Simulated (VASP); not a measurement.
Computed with PBE GGA, VASP's PBE PAW potentials (set 64) (plane waves; VASP 6.6.1).

VASP ran on this input.

INCAR:
```
# general
SYSTEM = Mg2Si
PREC   = Normal
ENCUT  = 400
LREAL  = F
LASPH  = T

# electronic loop
EDIFF  = 1E-5
NELM   = 100
NELMIN = 4
ALGO   = Fast

# smearing
ISMEAR = 0
SIGMA  = 0.05

# functional
GGA    = PE

# ions
IBRION = 2
NSW    = 20
ISIF   = 2
EDIFFG = -0.03

# output
LWAVE  = F
LCHARG = F
```

**KPOINTS**
```
Automatic mesh
0
Gamma
7 7 7
0 0 0
```

POSCAR:
```
Mg2Si
1
    0.0000000000     3.1804007636     3.1804007636
    3.1804007636     0.0000000000     3.1804007636
    3.1804007636     3.1804007636     0.0000000000
Mg Si
2 1
Direct
  0.2500000000   0.2500000000   0.2500000000
  0.7500000000   0.7500000000   0.7500000000
  0.0000000000   0.0000000000   0.0000000000
```

POTCAR, in this order: Mg Si (PBE.64 set). Program: vasp_std.

The run wrote:

File OSZICAR:
```
       N       E                     dE             d eps       ncg     rms          rms(c)
DAV:   1     0.309013819218E+01    0.30901E+01   -0.23631E+03   320   0.572E+02
DAV:   2    -0.924028894363E+01   -0.12330E+02   -0.12228E+02   448   0.597E+01
DAV:   3    -0.946485683464E+01   -0.22457E+00   -0.22457E+00   368   0.948E+00
DAV:   4    -0.946600867032E+01   -0.11518E-02   -0.11518E-02   528   0.853E-01
DAV:   5    -0.946601311878E+01   -0.44485E-05   -0.44485E-05   392   0.366E-02    0.349E+00
RMM:   6    -0.897307309408E+01    0.49294E+00   -0.66388E-01   320   0.389E+00    0.192E+00
RMM:   7    -0.890890054972E+01    0.64173E-01   -0.40555E-01   320   0.321E+00    0.853E-01
RMM:   8    -0.891096468021E+01   -0.20641E-02   -0.37565E-02   320   0.128E+00    0.292E-01
RMM:   9    -0.890857567153E+01    0.23890E-02   -0.95670E-03   320   0.611E-01    0.116E-01
RMM:  10    -0.890906875439E+01   -0.49308E-03   -0.28361E-03   320   0.353E-01    0.104E-01
RMM:  11    -0.890876263027E+01    0.30612E-03   -0.72626E-04   320   0.172E-01    0.241E-02
RMM:  12    -0.890875934486E+01    0.32854E-05   -0.12521E-04   320   0.749E-02    0.172E-02
RMM:  13    -0.890875952055E+01   -0.17569E-06   -0.89627E-06   213   0.270E-02
   1 F= -.89087595E+01 E0= -.89087595E+01  d E =-.890876E+01
```

### OUTCAR
```
------------------------ aborting loop because EDIFF is reached ----------------------------------------
  FORCE on cell =-STRESS in cart. coord.  units (eV):
  Direction    XX          YY          ZZ          XY          YZ          ZX
  --------------------------------------------------------------------------------------
  Total       -0.0054032     -0.0054032     -0.0054032      0.0000000      0.0000000      0.0000000
  in kB       -0.1345505     -0.1345505     -0.1345505      0.0000000      0.0000000      0.0000000
  external PRESSURE =      -0.1345505 kB  Pullay stress =       0.0000000 kB
  volume of cell :       64.34
      direct lattice vectors                 reciprocal lattice vectors
     0.000000000  3.180400764  3.180400764    -0.157212891  0.157212891  0.157212891
     3.180400764  0.000000000  3.180400764     0.157212891 -0.157212891  0.157212891
     3.180400764  3.180400764  0.000000000     0.157212891  0.157212891 -0.157212891
  FREE ENERGIE OF THE ION-ELECTRON SYSTEM (eV)
  ---------------------------------------------------
  free  energy   TOTEN  =        -8.9087595206 eV

  energy  without entropy=       -8.9087595151  energy(sigma->0) =       -8.90875952

 reached required accuracy - stopping structural energy minimisation
```
(Selected blocks of OUTCAR.)

The structure comes from a computed database's Mg2Si entry (Fm-3m); how it stands against other phases isn't given here. It was relaxed first.
